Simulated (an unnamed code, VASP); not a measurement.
# InTe in two plane-wave programs, part 3 of 3

One calculation is typed for both programs; each brings its own data sets. How far apart do they land? The cell is taken from a series of runs on this material, whose earlier steps may have relaxed, scaled, displaced or heated it; both programs get it as it stands.

VASP 6.6.1 and the unnamed code.

So far: The structure; the unnamed code: zone-centre phonons, PBE; VASP: zone-centre phonons, PBE.

## Step 3: VASP: zone-centre phonons, PBE (continued)

Level of this step: PBE; plane waves and PAW (In_d, Te) (VASP).

Numbers of over 12 decimals in the logs are rounded to 6 here.

OUTCAR, selected parts (step 3):

```text
ion  position               nearest neighbor table
   1  0.336  0.672  0.360-   2 2.83   3 2.90   3 2.90   3 2.93
   2  0.336  0.672  0.278-   1 2.83   4 2.90   4 2.90   4 2.93
   3  0.664  0.328  0.398-   1 2.90   1 2.90   1 2.93
   4  0.664  0.328  0.239-   2 2.90   2 2.90   2 2.93

  LATTYP: Found a base centered orthorhombic cell.
 ALAT       =     4.3832393420
 B/A-ratio  =     1.8186533480
 C/A-ratio  =     7.8708930332

 Subroutine GETGRP returns: Found  4 space group operations
 (whereof  2 operations were pure point group operations)

The static configuration has the point symmetry C_1h.
 The point group associated with its full space group is C_2v.

 Found     25 irreducible k-points:

   k-points           NKPTS =     25   k-points in BZ     NKDIM =     25   number of bands    NBANDS=     25

   dimension x,y,z NGX =    32 NGY =   36 NGZ =  252
   dimension x,y,z NGXF=    64 NGYF=   72 NGZF=  504

   ENCUT  =  500.0 eV  36.75 Ry    6.06 a.u.   7.99  8.29 62.90*2*pi/ulx,y,z

   NELECT =      38.0000    total number of electrons

 k-points in reciprocal lattice and weights: Automatic mesh
   0.00000000  0.00000000  0.00000000       0.012
   0.11111111  0.00000000  0.00000000       0.049
   0.22222222  0.00000000  0.00000000       0.049
   0.33333333  0.00000000  0.00000000       0.049
   0.44444444  0.00000000  0.00000000       0.049
   0.00000000  0.11111111  0.00000000       0.025
   0.11111111  0.11111111  0.00000000       0.049
   0.22222222  0.11111111  0.00000000       0.049
   0.33333333  0.11111111  0.00000000       0.049
[...]
0.00000000  0.44444444  0.00000000       0.025
   0.11111111  0.44444444  0.00000000       0.025

 average (electrostatic) potential at core
       1-103.9750       2-103.9751       3 -96.8064       4 -96.8064

  Total       -0.4387632     -1.9932621      0.0114205      0.0000000      0.0000000      0.0000000
  in kB       -1.1663028     -5.2984093      0.0303574      0.0000000      0.0000000      0.0000000
  external PRESSURE =      -2.1447849 kB  Pullay stress =       0.0000000 kB

  energy-cutoff  :      500.00
  volume of cell :      602.74
      direct lattice vectors                 reciprocal lattice vectors
     4.383239342  0.000000000  0.000000000     0.228141774  0.125445443  0.000000000
    -2.191619671  3.985796452  0.000000000     0.000000000  0.250890885  0.000000000
     0.000000000  0.000000000 34.500008000     0.000000000  0.000000000  0.028985501

 POSITION                                       TOTAL-FORCE (eV/Angst)
 -----------------------------------------------------------------------------------
      0.00000      2.67663     12.41555         0.000000     -0.000084     -0.009258
      0.00000      2.67663      9.58445         0.000000     -0.000084      0.009258
      2.19162      1.30916     13.73889        -0.000000      0.000084      0.010710
      2.19162      1.30916      8.26111        -0.000000      0.000084     -0.010710
 -----------------------------------------------------------------------------------
    total drift:                                0.000062     -0.000106      0.000043

 Eigenvectors and eigenvalues of the dynamical matrix
 ----------------------------------------------------

   1 f  =    5.607270 THz    35.231515 2PiTHz  187.038384 cm-1    23.189794 meV
             X         Y         Z           dx          dy          dz
      0.000000  2.676635 12.415551    -0.000000    0.025789   -0.659069
      0.000000  2.676635  9.584449    -0.000000    0.025789    0.659069
      2.191620  1.309162 13.738885     0.000000   -0.024504    0.253699
      2.191620  1.309162  8.261115     0.000000   -0.024504   -0.253699

   2 f  =    4.321309 THz    27.151587 2PiTHz  144.143360 cm-1    17.871491 meV
             X         Y         Z           dx          dy          dz
      0.000000  2.676635 12.415551    -0.000000    0.069633   -0.508719
      0.000000  2.676635  9.584449    -0.000000   -0.069633   -0.508719
      2.191620  1.309162 13.738885     0.000000   -0.072847    0.480676
      2.191620  1.309162  8.261115     0.000000    0.072847    0.480676

   3 f  =    3.945972 THz    24.793271 2PiTHz  131.623448 cm-1    16.319220 meV
             X         Y         Z           dx          dy          dz
      0.000000  2.676635 12.415551    -0.513417    0.000000    0.000000
      0.000000  2.676635  9.584449    -0.513417   -0.000000    0.000000
      2.191620  1.309162 13.738885     0.486213   -0.000000   -0.000000
      2.191620  1.309162  8.261115     0.486213   -0.000000   -0.000000

   4 f  =    3.841809 THz    24.138796 2PiTHz  128.148947 cm-1    15.888437 meV
             X         Y         Z           dx          dy          dz
      0.000000  2.676635 12.415551    -0.000000    0.511856    0.040577
      0.000000  2.676635  9.584449     0.000000    0.511856   -0.040577
      2.191620  1.309162 13.738885     0.000000   -0.486123    0.006428
      2.191620  1.309162  8.261115    -0.000000   -0.486123   -0.006428

   5 f  =    3.823887 THz    24.026193 2PiTHz  127.551156 cm-1    15.814321 meV
             X         Y         Z           dx          dy          dz
      0.000000  2.676635 12.415551    -0.506815   -0.000000   -0.000000
      0.000000  2.676635  9.584449     0.506815   -0.000000    0.000000
      2.191620  1.309162 13.738885     0.493091    0.000000    0.000000
      2.191620  1.309162  8.261115    -0.493091    0.000000    0.000000

   6 f  =    3.674418 THz    23.087051 2PiTHz  122.565401 cm-1    15.196166 meV
             X         Y         Z           dx          dy          dz
      0.000000  2.676635 12.415551     0.000000   -0.495718   -0.073249
      0.000000  2.676635  9.584449    -0.000000    0.495718   -0.073249
      2.191620  1.309162 13.738885    -0.000000    0.494079    0.069167
      2.191620  1.309162  8.261115     0.000000   -0.494079    0.069167

   7 f  =    2.296874 THz    14.431685 2PiTHz   76.615472 cm-1     9.499104 meV
             X         Y         Z           dx          dy          dz
      0.000000  2.676635 12.415551     0.000000   -0.015419    0.252947
      0.000000  2.676635  9.584449    -0.000000   -0.015419   -0.252947
      2.191620  1.309162 13.738885     0.000000    0.013606    0.659996
      2.191620  1.309162  8.261115    -0.000000    0.013606   -0.659996

   8 f  =    0.940364 THz     5.908481 2PiTHz   31.367163 cm-1     3.889031 meV
             X         Y         Z           dx          dy          dz
      0.000000  2.676635 12.415551    -0.000000   -0.499413    0.002853
      0.000000  2.676635  9.584449     0.000000    0.499413    0.002853
      2.191620  1.309162 13.738885    -0.000000   -0.500578   -0.000496
      2.191620  1.309162  8.261115     0.000000    0.500578   -0.000496

   9 f  =    0.925779 THz     5.816842 2PiTHz   30.880668 cm-1     3.828713 meV
             X         Y         Z           dx          dy          dz
      0.000000  2.676635 12.415551     0.493091   -0.000000    0.000000
      0.000000  2.676635  9.584449    -0.493091    0.000000    0.000000
      2.191620  1.309162 13.738885     0.506815   -0.000000    0.000000
      2.191620  1.309162  8.261115    -0.506815    0.000000    0.000000

  10 f/i=    0.003301 THz     0.020741 2PiTHz    0.110113 cm-1     0.013652 meV
             X         Y         Z           dx          dy          dz
      0.000000  2.676635 12.415551     0.486213   -0.000000   -0.000000
      0.000000  2.676635  9.584449     0.486213   -0.000000   -0.000000
      2.191620  1.309162 13.738885     0.513417   -0.000000   -0.000000
      2.191620  1.309162  8.261115     0.513417   -0.000000    0.000000

  11 f/i=    0.003313 THz     0.020817 2PiTHz    0.110514 cm-1     0.013702 meV
             X         Y         Z           dx          dy          dz
      0.000000  2.676635 12.415551    -0.000000   -0.486929   -0.000261
      0.000000  2.676635  9.584449    -0.000000   -0.486929    0.000261
      2.191620  1.309162 13.738885    -0.000000   -0.512737   -0.000705
      2.191620  1.309162  8.261115    -0.000000   -0.512737    0.000705

  12 f/i=    0.008751 THz     0.054981 2PiTHz    0.291886 cm-1     0.036189 meV
             X         Y         Z           dx          dy          dz
      0.000000  2.676635 12.415551    -0.000000   -0.001106   -0.485625
      0.000000  2.676635  9.584449    -0.000000    0.001106   -0.485625
      2.191620  1.309162 13.738885    -0.000000   -0.001154   -0.513971
      2.191620  1.309162  8.261115    -0.000000    0.001154   -0.513971

 ELASTIC MODULI CONTR FROM IONIC RELAXATION (kBar)
 Direction    XX          YY          ZZ          XY          YZ          ZX
 --------------------------------------------------------------------------------
 XX         -47.9455    -27.3003    -34.2526     -0.0000      0.0000     -0.0000
 YY         -27.3003    -46.1243    -35.7880     -0.0000     -0.0000     -0.0000
 ZZ         -34.2526    -35.7880   -140.1226      0.0000      0.0000      0.0000
 XY          -0.0000     -0.0000      0.0000    -12.0555      0.0000      0.0000
 YZ          -0.0000      0.0000     -0.0000      0.0000    -35.4564      0.0000
 ZX          -0.0000     -0.0000      0.0000      0.0000      0.0000    -67.3600
 --------------------------------------------------------------------------------
```

## Step 4: Comparison

Known differences besides the potentials themselves: fixed occupations in the unnamed code, narrow Gaussian smearing in VASP; the unnamed code cuts the interaction across the vacuum, VASP repeats the sheet without a dipole correction; the data sets hold 58 valence electrons in the unnamed code (on its PAW soft_1 files) and 38 in VASP; the cutoff is 420 eV in the unnamed code and 500 eV in VASP. Total energies have different zeros and are not compared.

The two programs side by side:

| quantity | unnamed code | VASP | difference |
| --- | --- | --- | --- |
| optical mode 1 (cm⁻¹) | 30.4 | 30.9 | -0.5 |
| optical mode 2 (cm⁻¹) | 31.5 | 31.4 | +0.2 |
| optical mode 3 (cm⁻¹) | 76.5 | 76.6 | -0.14 % |
| optical mode 4 (cm⁻¹) | 122.5 | 122.6 | -0.09 % |
| optical mode 5 (cm⁻¹) | 127.3 | 127.6 | -0.21 % |
| optical mode 6 (cm⁻¹) | 128.1 | 128.1 | -0.07 % |
| optical mode 7 (cm⁻¹) | 131.4 | 131.6 | -0.16 % |
| optical mode 8 (cm⁻¹) | 144.1 | 144.1 | -0.06 % |
| optical mode 9 (cm⁻¹) | 186.7 | 187.0 | -0.18 % |

Modes are paired by rising frequency, not by their patterns, so a pair may set unlike modes beside each other; they are those without the splitting of longitudinal modes. Where the cell holds vacuum, a pressure given here is an average over it and none of the material.

## Step 5: Results

| Quantity | Value |
| --- | --- |
| r.m.s. difference of the optical zone-centre modes, each program's sorted by frequency (zone-centre phonons, PBE) | 0.24 cm⁻¹ |

What this shows: The r.m.s. difference of the optical zone-centre modes, each program's sorted by frequency is 0.24 cm⁻¹ (zone-centre phonons, PBE). The data sets hold unlike numbers of valence electrons (58 in the unnamed code and 38 in VASP), so part of the differences may come from the potentials. Such differences can come from data sets, numerical settings and the points named under the comparisons, not from the functional's error against experiment.

Run times and hardware (DFPT phonons, PBE, InTe, 4 atoms, k-mesh 9×9×1), on shared hosts:

| program | cutoff | hardware | wall time |
| --- | --- | --- | --- |
| VASP | 500 eV | 2 MPI ranks of AMD EPYC 9R45 (Zen 5) | not given |
| unnamed code | 420 eV | 4 threads of Intel Xeon Platinum 8488C (Sapphire Rapids) | 2.3 min |

[Lines on the potential files, build, host, timing and source positions are cut from VASP's logs without a mark.]

[Logs are printed without paths, hosts, clocks, repeated set-up lines and the standing remarks that a program may print on its own settings, such as how far it seeks lower states.]

[Hosts, paths, dates, database ids (printed as entryN), source tags and the programs' standing remarks are cut or masked in the printed files.]

[VASP runs that did not converge can be left out without a line of their own.]
